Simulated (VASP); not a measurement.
Consider the following.

```yaml
crystal:
  lattice:
    - [0.00000, 1.98298, 1.98298]
    - [1.98298, 0.00000, 1.98298]
    - [1.98298, 1.98298, 0.00000]
  atoms:
    - { symbol: Pt, position: [0.00000, 0.00000, 0.00000] }
```

All values below come from PBE GGA, VASP's PBE PAW potentials (set 64) (plane waves; VASP). Run with 480 eV cut-off, 14×14×14 Γ-centred mesh, first-order Methfessel-Paxton smearing of 0.10 eV, potentials Pt.

Unless said otherwise, spin-orbit coupling is left out, though it shifts the bands of the heavy elements here.

Each row applies one change to this cell, which was relaxed at other settings and keeps the small stress of the first row; at a fixed cut-off the stress holds a Pulay part, so it need not integrate to ΔE exactly. Stress is in GPa, positive when the cell is compressed.

```csv
change,ΔE (meV/atom),σxx,σyy,σzz,"largest shear component, with its sign (GPa)",largest force (eV/Å)
none,0.0,0.08,0.08,0.08,0.00,0.000
isotropic strain of +0.5 %,2.4,-3.53,-3.53,-3.53,0.00,0.000
uniaxial strain of -4.0 % along z,28.1,10.40,10.40,14.42,0.00,0.000
biaxial strain of -0.5 % in the xz plane,1.5,2.88,2.28,2.88,0.00,0.000
uniaxial strain of -1.5 % along z,4.0,3.51,3.51,5.19,0.00,0.000
biaxial strain of +1.0 % in the yz plane,___,___,___,___,___,___
isotropic strain of -1.5 %,___,___,___,___,___,___
```

What belongs in the gaps?

- isotropic strain of -1.5 %, ΔE (meV/atom): 27.3
- isotropic strain of -1.5 %, σxx: 12.98
- isotropic strain of -1.5 %, σyy: 12.98
- isotropic strain of -1.5 %, σzz: 12.98
- isotropic strain of -1.5 %, largest shear component, with its sign (GPa): 0.00
- isotropic strain of -1.5 %, largest force (eV/Å): 0.000
- biaxial strain of +1.0 % in the yz plane, ΔE (meV/atom): 4.7
- biaxial strain of +1.0 % in the yz plane, σxx: -3.98
- biaxial strain of +1.0 % in the yz plane, σyy: -4.97
- biaxial strain of +1.0 % in the yz plane, σzz: -4.97
- biaxial strain of +1.0 % in the yz plane, largest shear component, with its sign (GPa): 0.00
- biaxial strain of +1.0 % in the yz plane, largest force (eV/Å): 0.000

Failed runs are left out, and for metals the shear rows, which the mesh's noise covers.

The compound is Pt in the fcc structure.
